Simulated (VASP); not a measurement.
Al6Ir:

```
Al Ir
1.0
    -3.30130    3.30130    3.30130
     3.30130   -3.30130    3.30130
     3.30130    3.30130   -3.30130
Al Ir
6 1
Direct
  0.00000 0.29155 0.29155
  0.00000 0.70845 0.70845
  0.29155 0.00000 0.29155
  0.70845 0.00000 0.70845
  0.29155 0.29155 0.00000
  0.70845 0.70845 0.00000
  0.00000 0.00000 0.00000
```

The cell was built by a generator and needn't be a form met in nature.

```yaml
Program: VASP 6.6.1
Task: relaxation of cell and atoms
Functional: PBE
Potentials_or_basis: VASP PAW PBE potentials, release 64 (Al, Ir)
Cutoff: 520 eV
k_mesh: 4 × 4 × 4
Occupations: gaussian, width 0.15 eV
Spin: no spin polarisation
```

At the start: pressure 52.2 GPa; volume 20.56 Å³/atom.

**Question.** Where does the relaxation end?

**Answer.** Over 8 steps the energy falls by 2032.3 meV/atom and the volume is 25.87 Å³/atom (+25.8 %); space group Im-3m (No. 229, to 0.05 Å).

The path:
```
step  energy change (eV)  largest force (eV/Å)  pressure (GPa)  volume (Å³)
   1              0.0000               15.3334           52.18       143.92
   2             17.6936               22.2143           10.61       333.30
   3            -12.1379                4.4392           -4.10       197.01
   4            -13.3565                3.0528           -2.46       186.73
   5            -14.1023                0.1571            3.82       169.82
   6            -14.1214                0.7076            2.54       172.53
   7            -14.1228                0.5895            2.82       171.93
   8            -14.2261                0.0607           -0.13       181.06
```

Final structure:
```yaml
crystal:
  lattice:
    - [-3.56386, 3.56386, 3.56386]
    - [3.56386, -3.56386, 3.56386]
    - [3.56386, 3.56386, -3.56386]
  atoms:
    - { symbol: Al, position: [0.00000, 0.32890, 0.32890] }
    - { symbol: Al, position: [0.00000, 0.67110, 0.67110] }
    - { symbol: Al, position: [0.32890, 0.00000, 0.32890] }
    - { symbol: Al, position: [0.67110, 0.00000, 0.67110] }
    - { symbol: Al, position: [0.32890, 0.32890, 0.00000] }
    - { symbol: Al, position: [0.67110, 0.67110, 0.00000] }
    - { symbol: Ir, position: [0.00000, 0.00000, 0.00000] }
```

Caveat: the volume moved by over 15 % at a fixed basis, so the end points are rough; the relaxation stopped at a loose force limit of 0.08 eV/Å, so its end isn't a converged minimum.

The PBE cell relaxation behind this (7 atoms in its input) took 73 s of wall time on one MPI rank of Intel Xeon Platinum 8488C (Sapphire Rapids). Launch command: `mpirun -np 1 vasp_std > vasp.out`. The host was shared, so the time is rough.
